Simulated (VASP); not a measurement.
# CsSn3 (Fm-3m) in VASP: further runs, part 2 of 3

VASP 6.6.1.

## Step 4: Relaxation of cell and atoms, PBE

This run uses another cell than the first one, of 40.69 Å³/atom.

INCAR reads:

```
SYSTEM = CsSn3
ALGO = Normal
EDIFF = 1E-7
EDIFFG = -0.04
ENCUT = 500
GGA = PE
GGA_COMPAT = .False.
IBRION = 2
ISIF = 3
ISMEAR = 0
LASPH = .True.
LCHARG = .False.
LREAL = .False.
LWAVE = .False.
NELM = 120
NELMIN = 4
NSW = 90
PREC = Accurate
SIGMA = 0.1
```

KPOINTS reads:

```
k-points
0
Gamma
  4 4 4
  0 0 0
```

POSCAR reads:

```
CsSn3
1.0
    0.0000000000      4.3336046400      4.3336046400
    4.3336046400      0.0000000000      4.3336046400
    4.3336046400      4.3336046400      0.0000000000
Cs Sn
1 3
Direct
    0.5000000000      0.5000000000      0.5000000000
    0.2500000000      0.2500000000      0.2500000000
    0.0000000000      0.0000000000      0.0000000000
    0.7500000000      0.7500000000      0.7500000000
```

Potentials or basis: VASP PAW PBE potentials, release 64 (Cs_sv, Sn_d).

Run with:

```sh
$ cat potpaw_PBE.64/Cs_sv/POTCAR potpaw_PBE.64/Sn_d/POTCAR > POTCAR
$ mpirun -np 1 vasp_std > vasp.out
```

OUTCAR:

```text
SYSTEM = CsSn3
   EDIFF = 1E-7
   EDIFFG = -0.04
   ENCUT = 500
   GGA = PE
   IBRION = 2
   ISIF = 3
   ISMEAR = 0
   LASPH = .True.
   LREAL = .False.
   NELM = 120
   NELMIN = 4
   NSW = 90
   PREC = Accurate

 ion  position               nearest neighbor table
   1  0.500  0.500  0.500-
   2  0.250  0.250  0.250-   3 3.75   3 3.75   3 3.75   3 3.75
   3  0.000  0.000  0.000-   4 3.75   4 3.75   4 3.75   2 3.75   2 3.75   2 3.75   4 3.75   2 3.75

   4  0.750  0.750  0.750-   3 3.75   3 3.75   3 3.75   3 3.75

  LATTYP: Found a face centered cubic cell.
 ALAT       =     8.6672092800

  Lattice vectors:

 A1 = (   0.0000000000,   4.3336046400,   4.3336046400)
 A2 = (   4.3336046400,   0.0000000000,   4.3336046400)
 A3 = (   4.3336046400,   4.3336046400,   0.0000000000)

Analysis of symmetry for initial positions (statically):
=====================================================================
 Subroutine PRICEL returns:
 Original cell was already a primitive cell.

 Routine SETGRP: Setting up the symmetry group for a
 face centered cubic supercell.

 Subroutine GETGRP returns: Found 48 space group operations
 (whereof 48 operations were pure point group operations)
 out of a pool of 48 trial point group operations.

The static configuration has the point symmetry O_h .

Analysis of symmetry for dynamics (positions and initial velocities):
=====================================================================
 Subroutine PRICEL returns:
 Original cell was already a primitive cell.

 Routine SETGRP: Setting up the symmetry group for a
 face centered cubic supercell.

 Subroutine GETGRP returns: Found 48 space group operations
 (whereof 48 operations were pure point group operations)
 out of a pool of 48 trial point group operations.

The dynamic configuration has the point symmetry O_h .

 Subroutine INISYM returns: Found 48 space group operations
 (whereof 48 operations are pure point group operations),
 and found     1 'primitive' translations

----------------------------------------------------------------------------------------

                                     Primitive cell

  volume of cell :     162.7713

  direct lattice vectors                    reciprocal lattice vectors
     0.000000000  4.333604640  4.333604640    -0.115377392  0.115377392  0.115377392
     4.333604640  0.000000000  4.333604640     0.115377392 -0.115377392  0.115377392
     4.333604640  4.333604640  0.000000000     0.115377392  0.115377392 -0.115377392

  length of vectors
     6.128642456  6.128642456  6.128642456     0.199839504  0.199839504  0.199839504

  position of ions in fractional coordinates (direct lattice)
     0.500000000  0.500000000  0.500000000
     0.250000000  0.250000000  0.250000000
     0.000000000  0.000000000  0.000000000
     0.750000000  0.750000000  0.750000000

  ion indices of the primitive-cell ions
   primitive index   ion index
                 1           1
                 2           2
                 3           3
                 4           4

----------------------------------------------------------------------------------------

 KPOINTS: k-points

Automatic generation of k-mesh.
 Grid dimensions read from file:
 generate k-points for:    4    4    4

 Generating k-lattice:

  Cartesian coordinates                     Fractional coordinates (reciprocal lattice)
    -0.028844348  0.028844348  0.028844348     0.250000000  0.000000000  0.000000000
     0.028844348 -0.028844348  0.028844348     0.000000000  0.250000000  0.000000000
     0.028844348  0.028844348 -0.028844348     0.000000000  0.000000000  0.250000000

  Length of vectors
     0.049959876  0.049959876  0.049959876

  Shift w.r.t. Gamma in fractional coordinates (k-lattice)
     0.000000000  0.000000000  0.000000000

 Subroutine IBZKPT returns following result:
 ===========================================

 Found      8 irreducible k-points:

 Following reciprocal coordinates:
            Coordinates               Weight
  0.000000  0.000000  0.000000      1.000000
  0.250000  0.000000  0.000000      8.000000
  0.500000  0.000000  0.000000      4.000000
  0.250000  0.250000  0.000000      6.000000
  0.500000  0.250000  0.000000     24.000000
 -0.250000  0.250000  0.000000     12.000000
  0.500000  0.500000  0.000000      3.000000
 -0.250000  0.500000  0.250000      6.000000
   k-points           NKPTS =      8   k-points in BZ     NKDIM =      8   number of bands    NBANDS=     30
   number of dos      NEDOS =    301   number of ions     NIONS =      4
   total plane-waves  NPLWV = 110592
   dimension x,y,z NGX =    48 NGY =   48 NGZ =   48
   dimension x,y,z NGXF=    96 NGYF=   96 NGZF=   96
   ions per type =               1   3
   NGX,Y,Z   is equivalent  to a cutoff of  13.02, 13.02, 13.02 a.u.
   NGXF,Y,Z  is equivalent  to a cutoff of  26.04, 26.04, 26.04 a.u.
 SYSTEM =  CsSn3
   PREC   = accura    normal or accurate (medium, high low for compatibility)
   ISTART =      0    job   : 0-new  1-cont  2-samecut
   ICHARG =      2    charge: 1-file 2-atom 10-const
   ISPIN  =      1    spin polarized calculation?
   LNONCOLLINEAR =      F non collinear calculations
   LSORBIT =      F    spin-orbit coupling
   LASPH  =      T    aspherical Exc in radial PAW
   ENCUT  =  500.0 eV  36.75 Ry    6.06 a.u.  11.17 11.17 11.17*2*pi/ulx,y,z
   NELM   =    120;   NELMIN=  4; NELMDL= -5     # of ELM steps
   EDIFF  = 0.1E-06   stopping-criterion for ELM
   LREAL  =      F    real-space projection
   EDIFFG = -.4E-01   stopping-criterion for IOM
   NSW    =     90    number of steps for IOM
   IBRION =      2    ionic relax: 0-MD 1-quasi-New 2-CG
   NFREE  =      1    steps in history (QN), initial steepest desc. (CG)
   ISIF   =      3    stress and relaxation
   ISYM   =      2    0-nonsym 1-usesym 2-fastsym
   POTIM  = 0.5000    time-step for ionic-motion
   TEBEG  =    0.0;   TEEND  =   0.0 temperature during run
   PSTRESS=    0.0 pullay stress
   NELECT =      51.0000    total number of electrons
   NUPDOWN=      -1.0000    fix difference up-down
   EMIN   =  10.00;   EMAX   =-10.00  energy-range for DOS
   EFERMI =   0.00;   METHOD = LEGACY
   ISMEAR =     0;   SIGMA  =   0.10  broadening in eV -4-tet -1-fermi 0-gaus
   EFERMI_NEDOS =   21; number of points for ismear=-14 and -15
   IALGO  =     38    algorithm
   IMIX   =      4    mixing-type and parameters
     AMIX     =   0.40;   BMIX     =  1.00
     AMIX_MAG =   1.60;   BMIX_MAG =  1.00
  volume/ion in A,a.u.               =      40.69       274.61
  Fermi-wavevector in a.u.,A,eV,Ry     =   1.111917  2.101218 16.821683  1.236359
  Thomas-Fermi vector in A             =   2.248485
   LORBIT       =      0    0 simple, 1 ext, 2 COOP (PROOUT), +10 PAW based schemes
   GGA     = PE    functional components
   LHFCALC =     F    Hartree Fock is set to
   AEXX    =    0.0000 exact exchange contribution
   IVDW    =     0    specifies the selected vdW correction
   LEPSILON=     F    determine dielectric tensor
   LRPA    =     F    only Hartree local field effects (RPA)
 conjugate gradient relaxation of ions
 non-spin polarized calculation
 Gauss-broadening in eV      SIGMA  =   0.10
  energy-cutoff  :      500.00
  volume of cell :      162.77
 maximum number of plane-waves:      4156
 NGX is ok and might be reduce to    48
   NGX = 23   NGY = 23   NGZ = 23

--------------------------------------- Ionic step        1  -------------------------------------------

 number of electron      50.9999998 magnetization

 Free energy of the ion-electron system (eV)
  ---------------------------------------------------
  ext. energy  EPLUGINS =         0.00000000
  ---------------------------------------------------
  free energy    TOTEN  =       -11.36486864 eV

  energy without entropy =      -11.36094431  energy(sigma->0) =      -11.36290648

 E-fermi :   3.8718     XC(G=0):  -8.6432

 val. band max:        3.6472229637   @ k =   0.2500   0.0000   0.0000
 cond. band min:       3.9464449004   @ k =   0.2500   0.2500   0.0000
 fundamental gap:      0.2992219367
 Fermi energy:         3.8718305996

 k-point     1 :       0.0000    0.0000    0.0000
  band No.  band energies     occupation
      1     -18.1203      2.00000
      2     -17.7474      2.00000
      3     -17.7474      2.00000
      4     -17.7474      2.00000
      5     -17.7456      2.00000
      6     -17.7456      2.00000
[... 326 lines left out ...]
  energy  without entropy=      -11.7265140719  energy(sigma->0) =      -11.72817217

--------------------------------------- Ionic step        3  -------------------------------------------

 number of electron      51.0000008 magnetization

 Free energy of the ion-electron system (eV)
  ---------------------------------------------------
  ext. energy  EPLUGINS =         0.00000000
  ---------------------------------------------------
  free energy    TOTEN  =       -11.77196916 eV

  energy without entropy =      -11.76865615  energy(sigma->0) =      -11.77031266

 E-fermi :   5.4165     XC(G=0):  -9.4768

 val. band max:        5.0328549684   @ k =   0.2500   0.0000   0.0000
 cond. band min:       5.4848760300   @ k =   0.2500   0.2500   0.0000
 fundamental gap:      0.4520210615
 Fermi energy:         5.4164665737

 k-point     1 :       0.0000    0.0000    0.0000
  band No.  band energies     occupation
      1     -16.5661      2.00000
      2     -16.1173      2.00000
      3     -16.1173      2.00000
      4     -16.1173      2.00000
      5     -16.1172      2.00000
      6     -16.1172      2.00000
[... 284 lines left out ...]
  FREE ENERGIE OF THE ION-ELECTRON SYSTEM (eV)
  ---------------------------------------------------
  free  energy   TOTEN  =       -11.7719691617 eV

  energy  without entropy=      -11.7686561509  energy(sigma->0) =      -11.77031266

 reached required accuracy - stopping structural energy minimisation
```

OSZICAR:

```text
N       E                     dE             d eps       ncg     rms          rms(c)
DAV:   1     0.490452693983E+03    0.49045E+03   -0.24199E+04   480   0.201E+03
DAV:   2     0.565289376449E+02   -0.43392E+03   -0.42718E+03   496   0.518E+02
DAV:   3    -0.790214712463E+01   -0.64431E+02   -0.63030E+02   580   0.185E+02
[... 32 lines left out ...]
DAV:   7    -0.117719729422E+02   -0.37469E-05   -0.10739E-04   492   0.662E-02    0.747E-03
DAV:   8    -0.117719704903E+02    0.24519E-05   -0.18426E-05   640   0.239E-02    0.272E-03
DAV:   9    -0.117719697451E+02    0.74523E-06   -0.36395E-06   538   0.109E-02    0.114E-03
DAV:  10    -0.117719691954E+02    0.54969E-06   -0.27209E-07   418   0.334E-03    0.368E-04
DAV:  11    -0.117719691617E+02    0.33742E-07   -0.63090E-08   252   0.150E-03
   3 F= -.11771969E+02 E0= -.11770313E+02  d E =-.407101E+00
```

CONTCAR:

```text
CsSn3
   1.00000000000000
    -0.0000000000000000    4.0636494640699228    4.0636494640699228
     4.0636494640699228    0.0000000000000000    4.0636494640699228
     4.0636494640699228    4.0636494640699228   -0.0000000000000000
  Cs              Sn
     1     3
Direct
     0.5000000000000000    0.5000000000000000    0.5000000000000000
     0.2500000000000000    0.2500000000000000    0.2500000000000000
     0.0000000000000000    0.0000000000000000    0.0000000000000000
     0.7500000000000000    0.7500000000000000    0.7500000000000000

  0.00000000E+00  0.00000000E+00  0.00000000E+00
  0.00000000E+00  0.00000000E+00  0.00000000E+00
  0.00000000E+00  0.00000000E+00  0.00000000E+00
  0.00000000E+00  0.00000000E+00  0.00000000E+00
```

Wall time 4.3 min (1 thread of Intel Xeon 8259CL, shared host); peak memory 0.35 GiB.

Results:

```yaml
Free_energy: -11.7720 eV
Relaxed_volume: 33.55 Å³/atom
Relaxed_cell: a = 5.747 Å, b = 5.747 Å, c = 5.747 Å, α = 60.00°, β = 60.00°, γ = 60.00°
Space_group_after_relaxing_to_0.1_Å: Fm-3m (No. 225)
Energy_gained_by_relaxing: 101.8 meV/atom
Ionic_steps: 3
Pressure_after_relaxing: -0.2 GPa
Band_gap_on_the_k_mesh: zero (an odd number of electrons rules out a gap without spin polarisation)
```

Step by step:
| step | energy change (eV) | largest force (eV/Å) | pressure (GPa) | volume (Å³) |
| --- | --- | --- | --- | --- |
| 1 | 0.0000 | 0.0000 | -3.67 | 162.77 |
| 2 | -0.3650 | 0.0000 | -1.55 | 141.76 |
| 3 | -0.4071 | 0.0000 | -0.16 | 134.21 |

Final structure:
```xyz
4
Lattice="0.0000 4.0636 4.0636 4.0636 0.0000 4.0636 4.0636 4.0636 0.0000" Properties=species:S:1:pos:R:3 pbc="T T T"
Cs    4.0636    4.0636    4.0636
Sn    2.0318    2.0318    2.0318
Sn    0.0000    0.0000    0.0000
Sn    6.0955    6.0955    6.0955
```

Caveat: the volume moved by over 15 % at a fixed basis, so the end points are rough; spin-orbit coupling is left out, which moves the levels of the heavy elements.

## Step 5: Single point, PBE

This run uses another cell than the first one, of 33.46 Å³/atom.

INCAR reads:

```
ALGO = Normal ; EDIFF = 1E-6
ENCUT = 500 ; GGA = PE
GGA_COMPAT = F ; ISIF = 2
ISMEAR = 0 ; LASPH = T
LCHARG = T ; LELF = T
LREAL = F ; LVHAR = T
LWAVE = F ; NBANDS = 34
NELM = 120 ; PREC = Accurate
SIGMA = 0.1
```

KPOINTS reads:

```
k-points
0
Gamma
  10 10 10
```

POSCAR reads:

```
CsSn3
1.0
    0.0000000000      4.0598454665      4.0598454665
    4.0598454665      0.0000000000      4.0598454665
    4.0598454665      4.0598454665      0.0000000000
Cs Sn
1 3
Direct
    0.5000000000      0.5000000000      0.5000000000
    0.2500000000      0.2500000000      0.2500000000
    0.0000000000      0.0000000000      0.0000000000
    0.7500000000      0.7500000000      0.7500000000
```

Potentials or basis: VASP PAW PBE potentials, release 64 (Cs_sv, Sn_d).

Run with:

```sh
$ cat potpaw_PBE.64/Cs_sv/POTCAR potpaw_PBE.64/Sn_d/POTCAR > POTCAR
$ mpirun -np 1 vasp_std > vasp.out
```

OUTCAR:

```text
EDIFF = 1E-6
   ENCUT = 500
   GGA = PE
   ISIF = 2
   ISMEAR = 0
   LASPH = T
   LREAL = F
   NELM = 120
   PREC = Accurate

 ion  position               nearest neighbor table
   1  0.500  0.500  0.500-
   2  0.250  0.250  0.250-   3 3.52   3 3.52   3 3.52   3 3.52
   3  0.000  0.000  0.000-   4 3.52   4 3.52   4 3.52   2 3.52   2 3.52   2 3.52   4 3.52   2 3.52

   4  0.750  0.750  0.750-   3 3.52   3 3.52   3 3.52   3 3.52
[... 1087 lines left out ...]

  FORCE on cell =-STRESS in cart. coord.  units (eV):
  Direction    XX          YY          ZZ          XY          YZ          ZX
  --------------------------------------------------------------------------------------
  -------------------------------------------------------------------------------------
  Total       -0.0077273     -0.0077273     -0.0077273      0.0000000      0.0000000      0.0000000
  in kB       -0.0925083     -0.0925083     -0.0925083      0.0000000      0.0000000      0.0000000
  external PRESSURE =      -0.0925083 kB  Pullay stress =       0.0000000 kB

 VOLUME and BASIS-vectors are now :
 -----------------------------------------------------------------------------
  energy-cutoff  :      500.00
  volume of cell :      133.83
      direct lattice vectors                 reciprocal lattice vectors
     0.000000000  4.059845466  4.059845466    -0.123157397  0.123157397  0.123157397
     4.059845466  0.000000000  4.059845466     0.123157397 -0.123157397  0.123157397
     4.059845466  4.059845466  0.000000000     0.123157397  0.123157397 -0.123157397

 POSITION                                       TOTAL-FORCE (eV/Angst)
 -----------------------------------------------------------------------------------
      4.05985      4.05985      4.05985         0.000000     -0.000000      0.000000
      2.02992      2.02992      2.02992         0.000000      0.000000      0.000000
      0.00000      0.00000      0.00000         0.000000     -0.000000      0.000000
      6.08977      6.08977      6.08977        -0.000000     -0.000000     -0.000000
 -----------------------------------------------------------------------------------
    total drift:                               -0.000000     -0.000000      0.000000

  FREE ENERGIE OF THE ION-ELECTRON SYSTEM (eV)
  ---------------------------------------------------
  free  energy   TOTEN  =       -11.6926566693 eV

  energy  without entropy=      -11.6829075343  energy(sigma->0) =      -11.68778210
```

stdout:

```text
POSCAR found type information on POSCAR CsSn
 POSCAR found :  2 types and       4 ions
 scaLAPACK will be used
 LDA part: xc-table for (Slater+PW92), standard interpolation
 POSCAR, INCAR and KPOINTS ok, starting setup
 FFT: planning ... GRIDC
 FFT: planning ... GRID_SOFT
 FFT: planning ... GRID
 WAVECAR not read
 entering main loop
```

Run time: 5.2 min. Hardware: 1 thread of Intel Xeon 8259CL, shared host; peak memory 0.35 GiB.

Results:

```
Free energy            : -11.6927 eV
Pressure               : 0.0 GPa
Band gap on the k mesh : zero (an odd number of electrons rules out a gap without spin polarisation)
```

Caveat: spin-orbit coupling is left out, which moves the levels of the heavy elements.

(Continued in part 3 of 3.)

The gap in the log of VASP goes by the Fermi energy; the results here count the filled bands.